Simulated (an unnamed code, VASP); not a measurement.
**WS2 in two plane-wave programs**

Aim: how closely do two programs agree when they are given the same cell, functional and k mesh? The cell is taken from a series of runs on this material, whose earlier steps may have relaxed, scaled, displaced or heated it; both programs get it as it stands.

Method: plane waves, with VASP 6.6.1 beside it; LDA, in the unnamed code.

## (1) The structure

The cell holds 3 atoms: 1 W and 2 S. Its edges and angles: a = 3.170 Å, b = 3.170 Å, c = 20.000 Å, α = 90.0°, β = 90.0°, γ = 120.0°. Vacuum lies along c.

As a file:

```
W S
1.0
     3.17000    0.00000    0.00000
    -1.58500    2.74530    0.00000
     0.00000    0.00000   20.00000
W S
1 2
Direct
  0.33333 0.66667 0.50000
  0.66667 0.33333 0.57750
  0.66667 0.33333 0.42250
```

## (2) VASP: single point, LDA

A single point takes one fixed geometry, so differences don't come from the geometry; what else differs is listed under the comparison.

Lines of VASP's logs that name or quote its potential files are left out.

Contents of INCAR:

```
SYSTEM = WS2
PREC = Accurate
ENCUT = 520
EDIFF = 1E-06
NELM = 120
ISMEAR = 0
SIGMA = 0.1
LREAL = .FALSE.
ALGO = Normal
GGA = PW92
NBANDS = 15
LASPH = .TRUE.
LORBIT = 11
LWAVE = .FALSE.
LCHARG = .FALSE.
ISIF = 2
LDIPOL = .TRUE.
IDIPOL = 3
DIPOL = 0.5 0.5 0.5
LVHAR = .TRUE.
GGA_COMPAT = .FALSE.
EFERMI = MIDGAP
NELMDL = -8
```

Contents of POSCAR:

```
WS2
1.0
    3.1700000000      0.0000000000      0.0000000000
   -1.5850000000      2.7453000000      0.0000000000
    0.0000000000      0.0000000000     20.0000000000
W S
1 2
Direct
    0.3333330000      0.6666670000      0.5000000000
    0.6666663333      0.3333336667      0.5775000000
    0.6666663333      0.3333336667      0.4225000000
```

Contents of KPOINTS:

```
Automatic mesh
0
Gamma
6 6 1
0 0 0
```

Potentials, in the order of the species: W and S (LDA family, release 64).

Launch:

```
mpirun -np 1 vasp_std
```

Numbers of over 12 decimals in the logs are rounded to 6 here.

What it wrote:

```text
[banner, memory and clock lines left out]
running    1 mpi-ranks, on    1 nodes
 distrk:  each k-point on    1 cores,    1 groups
 distr:  one band on    1 cores,    1 groups

 POSCAR found type information on POSCAR W S
 POSCAR found :  2 types and       3 ions
|                                                                             |
|               ----> ADVICE to this user running VASP <----                  |
|                                                                             |
|     You enforced a specific xc type in the INCAR file but a different       |
|     [... a line on the potential file left out ...]
|     I HOPE YOU KNOW WHAT YOU ARE DOING!                                     |
|                                                                             |

 LDA part: xc-table for (Slater(with rela. corr.)+PW92), standard interpolation
 POSCAR, INCAR and KPOINTS ok, starting setup
 FFT: planning ... GRIDC
 FFT: planning ... GRID_SOFT
 FFT: planning ... GRID
 WAVECAR not read
 entering main loop
       N       E                     dE             d eps       ncg     rms          rms(c)
DAV:   1     0.126963091295E+03    0.12696E+03   -0.64538E+03   210   0.914E+02
DAV:   2    -0.121889641259E+02   -0.13915E+03   -0.13087E+03   307   0.176E+02
DAV:   3    -0.273300725937E+02   -0.15141E+02   -0.15004E+02   294   0.685E+01
DAV:   4    -0.276231537889E+02   -0.29308E+00   -0.29245E+00   253   0.120E+01
DAV:   5    -0.276307519221E+02   -0.75981E-02   -0.75941E-02   302   0.184E+00
DAV:   6    -0.276310073853E+02   -0.25546E-03   -0.25546E-03   282   0.341E-01
DAV:   7    -0.276310179195E+02   -0.10534E-04   -0.10534E-04   295   0.622E-02
DAV:   8    -0.276310185377E+02   -0.61813E-06   -0.61811E-06   257   0.140E-02    0.282E+01
DAV:   9    -0.264380108377E+02    0.11930E+01   -0.32098E+00   283   0.124E+01    0.121E+01
DAV:  10    -0.262848624537E+02    0.15315E+00   -0.10058E+00   280   0.791E+00    0.591E+00
DAV:  11    -0.262092867166E+02    0.75576E-01   -0.15343E-01   259   0.338E+00    0.786E-01
DAV:  12    -0.262083441648E+02    0.94255E-03   -0.25173E-02   287   0.110E+00    0.437E-01
DAV:  13    -0.262070867226E+02    0.12574E-02   -0.63180E-03   273   0.530E-01    0.173E-01
DAV:  14    -0.262071686719E+02   -0.81949E-04   -0.47744E-04   259   0.179E-01    0.499E-02
[...]
DAV:  19    -0.262079592449E+02   -0.77084E-04   -0.54705E-06   238   0.848E-03    0.217E-03
DAV:  20    -0.262079668465E+02   -0.76016E-05   -0.28069E-07   232   0.230E-03    0.140E-03
DAV:  21    -0.262079767266E+02   -0.98801E-05   -0.17463E-06   228   0.344E-03    0.705E-04
DAV:  22    -0.262079785997E+02   -0.18730E-05   -0.41294E-08   231   0.810E-04    0.464E-04
DAV:  23    -0.262079860011E+02   -0.74015E-05   -0.35365E-07   190   0.163E-03    0.499E-04
DAV:  24    -0.262079878828E+02   -0.18817E-05   -0.63720E-08   210   0.918E-04    0.375E-04
DAV:  25    -0.262079889495E+02   -0.10667E-05   -0.31739E-08   175   0.572E-04    0.260E-04
DAV:  26    -0.262079892567E+02   -0.30724E-06   -0.10343E-08   196   0.351E-04
   1 F= -.26207989E+02 E0= -.26207989E+02  d E =-.459565E-37
```

Parts of OUTCAR (step 2):

```text
ion  position               nearest neighbor table
   1  0.333  0.667  0.500-   2 2.40   3 2.40   2 2.40   3 2.40   2 2.40   3 2.40
   2  0.667  0.333  0.578-   1 2.40   1 2.40   1 2.40
   3  0.667  0.333  0.422-   1 2.40   1 2.40   1 2.40

  LATTYP: Found a hexagonal cell.
 ALAT       =     3.1700000000
 C/A-ratio  =     6.3091482650

 Subroutine GETGRP returns: Found 12 space group operations
 (whereof 12 operations were pure point group operations)

The static configuration has the point symmetry D_3h.

 Found      7 irreducible k-points:

   k-points           NKPTS =      7   k-points in BZ     NKDIM =      7   number of bands    NBANDS=     15

   dimension x,y,z NGX =    24 NGY =   24 NGZ =  150
   dimension x,y,z NGXF=    48 NGYF=   48 NGZF=  300

   ENCUT  =  520.0 eV  38.22 Ry    6.18 a.u.   5.89  5.89 37.19*2*pi/ulx,y,z

   NELECT =      18.0000    total number of electrons

 k-points in reciprocal lattice and weights: Automatic mesh
   0.00000000  0.00000000  0.00000000       0.028
   0.16666667  0.00000000  0.00000000       0.167
   0.33333333  0.00000000  0.00000000       0.167
   0.50000000  0.00000000  0.00000000       0.083
   0.16666667  0.16666667  0.00000000       0.167
   0.33333333  0.16666667  0.00000000       0.333
   0.33333333  0.33333333  0.00000000       0.056

 dipolmoment           0.000000      0.000000      0.000000 electrons x Angstroem

 average (electrostatic) potential at core
       1 -48.3637       2 -94.2333       3 -94.2333

 E-fermi :  -1.5406

 k-point     1 :       0.0000    0.0000    0.0000
  band No.  band energies     occupation
    ...
      5      -5.3650      2.00000
      6      -4.4690      2.00000
      7      -4.0855      2.00000
      8      -4.0854      2.00000
      9      -2.4400      2.00000
     10       0.5144      0.00000
     11       0.5144      0.00000
     12       0.7380      0.00000
     13       0.7381      0.00000
     14       2.7006      0.00000
    ...

 k-point     2 :       0.1667    0.0000    0.0000
  band No.  band energies     occupation
    ...
      5      -5.6137      2.00000
      6      -4.9227      2.00000
      7      -4.6922      2.00000
      8      -3.7462      2.00000
      9      -2.7691      2.00000
     10       0.0082      0.00000
     11       0.3848      0.00000
     12       0.3988      0.00000
     13       1.2386      0.00000
     14       3.5606      0.00000
    ...

 k-point     3 :       0.3333    0.0000    0.0000
  band No.  band energies     occupation
    ...
      5      -6.9055      2.00000
      6      -5.5563      2.00000
      7      -4.2511      2.00000
      8      -4.0380      2.00000
      9      -3.6351      2.00000
     10       0.1604      0.00000
     11       0.2037      0.00000
     12       1.2555      0.00000
     13       2.1463      0.00000
     14       4.2945      0.00000
    ...

  Total       -1.6713076     -1.6713070     -0.4631234      0.0000000     -0.0000000      0.0000000
  in kB      -15.3846601    -15.3846542     -4.2631264      0.0000000     -0.0000000      0.0000000
  external PRESSURE =     -11.6774802 kB  Pullay stress =       0.0000000 kB

  energy-cutoff  :      520.00
  volume of cell :      174.05
      direct lattice vectors                 reciprocal lattice vectors
     3.170000000  0.000000000  0.000000000     0.315457413  0.182129458  0.000000000
    -1.585000000  2.745300000  0.000000000     0.000000000  0.364258915  0.000000000
     0.000000000  0.000000000 20.000000000     0.000000000  0.000000000  0.050000000

 POSITION                                       TOTAL-FORCE (eV/Angst)
 -----------------------------------------------------------------------------------
     -0.00000      1.83020     10.00000         0.000000     -0.000000     -0.000000
      1.58500      0.91510     11.55000         0.000000      0.000000     -0.141288
      1.58500      0.91510      8.45000        -0.000000      0.000000      0.141288
 -----------------------------------------------------------------------------------
    total drift:                                0.001692     -0.000975      0.000000

  FREE ENERGIE OF THE ION-ELECTRON SYSTEM (eV)
  ---------------------------------------------------
  free  energy   TOTEN  =       -26.2079892567 eV

  energy  without entropy=      -26.2079892567  energy(sigma->0) =      -26.20798926

 vacuum level on the upper side and lower side of the slab         3.546         3.546

 total charge
# of ion       s       p       d       tot
------------------------------------------
    1        0.568   0.716   4.301   5.586
    2        1.357   2.359   0.000   3.715
    3        1.357   2.359   0.000   3.715
--------------------------------------------------
tot          3.282   5.434   4.301  13.017

[... 3 further parts left out ...]
```

The run ends at a pressure of -1.17 GPa, with forces up to 0.14 eV/Å.

## (3) the unnamed code: single point, LDA

The unnamed code runs on its default PAW (the set named soft_2) files.

The same cell, functional (in two slightly different forms), mesh and smearing now go to the unnamed code, which takes its cutoff from its data sets.

Contents of input.yaml:

```yaml
crystal:
  lattice:
    - [3.17, 0.0, 0.0]
    - [-1.585, 2.7453, 0.0]
    - [0.0, 0.0, 20.0]
  atoms:
    - { symbol: W, position: [0.333333, 0.666667, 0.5] }
    - { symbol: S, position: [0.666667, 0.333333, 0.5775] }
    - { symbol: S, position: [0.666667, 0.333333, 0.4225] }
  periodic: [true, true, false]
kpoints:
  mp_grid: { grid: [6, 6, 1] }
hamiltonian:
  xc: lda
scf:
  occupations: { method: gaussian, width: 0.1 }
output:
  forces: true
  stress: true
  eigenvalues: true
```

Launch:

```
dft run input.yaml --threads 8 --pin off --max-ram 14336MiB --backend cpu --events-out ev --progress --plain --runs-dir out
```

What it wrote:

```text
Warning: crystal.periodic: the lattice vector that does not repeat stood 0.000° off the slab's normal, 20.000 Å along it as the deck builds it. The run solves the slab on a vector along the normal, 30.000 Å long, with every atom where it was (on the deck's vector they left 16.90 Å outside them, and the widest stretch free of ions among them is 1.55 Å). A fractional position that the run reports is one of the run's ce [...]
Warning: the atoms were moved onto the symmetric positions of the space group found under crystal.symmetry.tolerance 1.0e-5 (fractional; no operation is sought that the atoms, as they stand in a round, miss by more than twice it, and no atom is moved by as much as it), and the run uses the moved positions. Before a round's move an operation carried an atom to 4.23e-6 Å from where it should land, the largest such dist [...]
crystal.periodic: the lattice vector that does not repeat stood 0.000° off the slab's normal, 20.000 Å along it as the deck builds it. The run solves the slab on a vector along the normal, 30.000 Å long, with every atom where it was (on the deck's vector they left 16.90 Å outside them, and the widest stretch free of ions among them is 1.55 Å). A fractional position that the run reports is one of the run's cell, which [...]
Engine: dft, x86_64-unknown-linux-gnu
Pseudopotentials: kind: paw
Pseudopotential: W, paw, valence charge 14, recommended cutoff 420 eV (normal), W.paw
Pseudopotential: S, paw, valence charge 6, recommended cutoff 420 eV (normal), S.paw
Functional definition: SPW92
  exchange = slater_x
  correlation = pw_c
Crystal: 3 atoms, lattice volume = 261.078 Å³
Basis set: ecut = 420 eV, 5057 PW (Γ)
Bands: 17, of which v1, the nominal top of the filled ones, is band 13 counted from 1 (12 counted from 0)
Symmetry: 12 space group operations
Space group: P-6m2 (ITA 187), of the structure as read, at distance tolerance 6.4e-5 Å
k-points: 7 of 36 (time reversal used)
Non-local potential: W, projectors of the file, l = 0: 3, l = 1: 2, l = 2: 2, l = 3: 1
Non-local potential: S, projectors of the file, l = 0: 2, l = 1: 2, l = 2: 2
PAW form: soft (Blöchl's): semilocal exchange-correlation on the pseudo side does not see the compensation charge
PAW frozen core: W, regenerated for the run's functional, and the local potential with it (the file was generated under x = pbe(κ = 0.804, μ = 0.219515), c = pbe(β = 0.066725))
PAW frozen core: S, regenerated for the run's functional, and the local potential with it (the file was generated under x = pbe(κ = 0.804, μ = 0.219515), c = pbe(β = 0.066725))
PAW one-centre angular grid: W, 590 points (default); XC on 64 Gauss nodes
PAW one-centre angular grid: S, 110 points (default); XC on 64 Gauss nodes
Initial density: superposition of atomic densities (neutral atoms: chi_scale 0, normalization atom), corrected by the library's trained network
Initial wavefunctions: pseudopotential atomic-orbital guess
Functional: x = slater, c = lda
SCF iter   1: F=—  HF=-11871.578732 eV  |F-HF|=—  |Δ(HF+E_count)|=         —  Δρ=5.12e-3  dr2=1.56e-1  ethr=1.77e-3  ⟨swp⟩=14.7  Hψ=1158  notcnv=0
preconditioner: auto → none  [insulator: Δε(μ)=1.658 eV  Ē_g=8.681 eV  σ=0.100 eV  W_gap=1.00  n_scr=16 (ndim 8)  ℏωp=9.8 eV  f_vac=0.766  D(μ)=0.00/eV (n_scr^D=0)  ε∞_Penn≈2.3]
SCF iter   2: F=—  HF=-11871.643705 eV  |F-HF|=—  |Δ(HF+E_count)|=   6.50e-2  Δρ=7.36e-3  dr2=5.26e-1  ethr=6.00e-4  ⟨swp⟩=5.0  Hψ=391  notcnv=0  recentre
SCF iter   3: F=—  HF=-11871.558246 eV  |F-HF|=—  |Δ(HF+E_count)|=   8.55e-2  Δρ=1.84e-3  dr2=5.08e-3  ethr=6.00e-4  ⟨swp⟩=3.6  Hψ=248  notcnv=0
SCF iter   4: F=—  HF=-11871.559617 eV  |F-HF|=—  |Δ(HF+E_count)|=   1.37e-3  Δρ=4.46e-4  dr2=5.38e-4  ethr=1.95e-5  ⟨swp⟩=3.7  Hψ=338  notcnv=0
SCF iter   5: F=—  HF=-11871.559595 eV  |F-HF|=—  |Δ(HF+E_count)|=   2.26e-5  Δρ=1.61e-4  dr2=5.55e-5  ethr=2.07e-6  ⟨swp⟩=3.0  Hψ=221  notcnv=0
SCF iter   6: F=—  HF=-11871.559589 eV  |F-HF|=—  |Δ(HF+E_count)|=   5.83e-6  Δρ=2.83e-5  dr2=2.59e-6  ethr=2.13e-7  ⟨swp⟩=3.0  Hψ=255  notcnv=0
SCF iter   7: F=—  HF=-11871.559590 eV  |F-HF|=—  |Δ(HF+E_count)|=   7.20e-7  Δρ=8.16e-6  dr2=1.67e-7  ethr=9.97e-9  ⟨swp⟩=4.1  Hψ=261  notcnv=0
SCF iter   8: F=-11871.559590 eV  HF=-11871.559590 eV  |F-HF|=3.53e-8  |Δ(HF+E_count)|=   2.22e-8  Δρ=4.23e-6  dr2=4.20e-8  ethr=3.85e-10  ⟨swp⟩=12.3  Hψ=821  notcnv=0
SCF 1 converged in 8 iterations: F = -11871.559590 eV  dr2 = 4.20e-8
  greatest PAW one-centre occupation: 1.000 electrons in one spin orbital (limit 2), on the W atom at site 0 (counted from 0), in its partial waves of l = 0
SCF converged after 8 iterations
Free energy (F): -11871.559590 eV
Harris-Foulkes:  -11871.559590 eV  (|F-HF|=3.53e-8)
Internal energy: -11871.559590 eV  (E = F + TS)
E sigma→0 (E₀):  -11871.559590 eV
Fermi energy:    -5.094348 eV
--- Per-component energies (eV) ---
  E_band       = -628.798318
  E_kinetic    = 667.960005
  E_local      = -44318.354766  (includes V_loc(G=0)·N_el)
  E_nonlocal   = 65.167605
  E_hartree    = 21756.855653
  E_xc         = -458.642834
  E_vxc        = -415.801523  (∫ρ·V_xc dr)
  E_paw        = -9447.357416  (= ΣΔE_a)
  E_vpaw       = -141.480107  (= ΣTr[D̂ρ^β])
  E_aug_tail   = -0.000065  (compensation charges beyond the density's cutoff)
  E_ewald      = 19862.222680
  E_core_change = 0.589548  (= ΣΔE_core)
  E_smearing   = -0.000000  (= −TS)
  E_closure    = -0.000000  (closes the sum)
  Σ components = -11871.559590   (vs F -11871.559590, Δ=0.00e0)
--- Forces (eV/Å), atoms counted from 1 ---
  atom   1  W     -0.00000000     0.00000000     0.00000000
  atom   2  S     -0.00000000    -0.00000000    -0.11357828
  atom   3  S     -0.00000000    -0.00000000     0.11357828
  max |Σ_I F_I| component: 2.31e-17 eV/Å
--- 2D stress c σ (N/m, compression-positive) ---
       -2.826425       0.000000       0.000000
        0.000000      -2.826425       0.000000
        0.000000       0.000000       0.000000
  P = ½ c Tr σ = -2.8264 N/m
--- Band table (eV; the first three rows and the last of 7) ---
  k-point 0: bands = [... 9 lower, -8.0323, -7.6430, -7.6430, -5.9824, -3.0504, -3.0504, -2.8214, -2.8214]
  k-point 1: bands = [... 9 lower, -8.4803, -8.2500, -7.3047, -6.3135, -3.5509, -3.1724, -3.1631, -2.3184]
  k-point 2: bands = [... 9 lower, -9.1139, -7.8021, -7.6014, -7.1874, -3.3827, -3.3466, -2.3187, -1.3995]
  k-point 6: bands = [... 9 lower, -9.8291, -9.1961, -8.2591, -5.9981, -4.2031, -2.6074, -1.8432, -0.3472]
```

It took 3.1 s on 8 threads of AMD EPYC 7R43 (Zen 3), shared host; peak memory 0.55 GiB.

## (4) Differences

Known differences besides the potentials themselves: the unnamed code cuts the interaction across the vacuum, VASP repeats the sheet with a dipole correction (LDIPOL); the data sets hold 26 valence electrons in the unnamed code (on its default PAW (the set named soft_2) files) and 18 in VASP; the cutoff is 420 eV in the unnamed code and 520 eV in VASP; VASP's log shows a relativistic correction to its local exchange, the unnamed code's none. Total energies have different zeros and are not compared.

Both answers:

| quantity | unnamed code | VASP | difference |
| --- | --- | --- | --- |
| gap on the k mesh (eV) | 1.779 | 1.799 | -0.019 |

Forces (eV/Å; atoms numbered as in POSCAR):

| atom | unnamed code x, y, z | VASP x, y, z |
| --- | --- | --- |
| W1 | 0.000, 0.000, 0.000 | 0.000, 0.000, 0.000 |
| S2 | 0.000, 0.000, -0.114 | 0.000, 0.000, -0.141 |
| S3 | 0.000, 0.000, 0.114 | 0.000, 0.000, 0.141 |

The forces differ by 13 meV/Å r.m.s., which is 19.6 % of the r.m.s. force of 0.067 eV/Å (both taken over all components). A gap on the mesh is an upper bound, since the band edges may lie between its points; neither run holds spin-orbit coupling, which can move the band edges of a compound of W. Where the cell holds vacuum, a pressure given here is an average over it and none of the material.

## (5) What the set-up changes

Further runs change the set-up of one program: the unnamed code's method, potentials or start, or VASP's data sets, cutoff or form of LDA. The table gives the unnamed code less VASP for each quantity, since a change that brings one quantity closer may part another.

| run | r.m.s. force difference (meV/Å) | gap on the k mesh (eV) |
| --- | --- | --- |
| as above | 13 | -0.019 |
| VASP with the data sets W_sv and S and a cutoff of 400 eV | 13 | -0.016 |

## (6) Summary of results

```
r.m.s. force difference (single point, LDA) : 13 meV/Å
```

The r.m.s. force difference is 13 meV/Å (single point, LDA), beyond the 12 meV/Å picked in this series as the mark of a large difference. The data sets hold unlike numbers of valence electrons (26 in the unnamed code and 18 in VASP), so part of the differences may come from the potentials. For single point, LDA, no further run moves any of the tabulated differences by more than a quarter of its size. How closely two codes agree says nothing of how well the functional describes the real material.

[Lines on the potential files, build, host, timing and source positions are cut from VASP's logs without a mark.]

[Logs are printed without paths, hosts, clocks, repeated set-up lines and the standing remarks that a program may print on its own settings, such as how far it seeks lower states.]

[Hosts, paths, dates, database ids (printed as entryN), source tags and the programs' standing remarks are cut or masked in the printed files.]

[VASP runs that did not converge can be left out without a line of their own.]
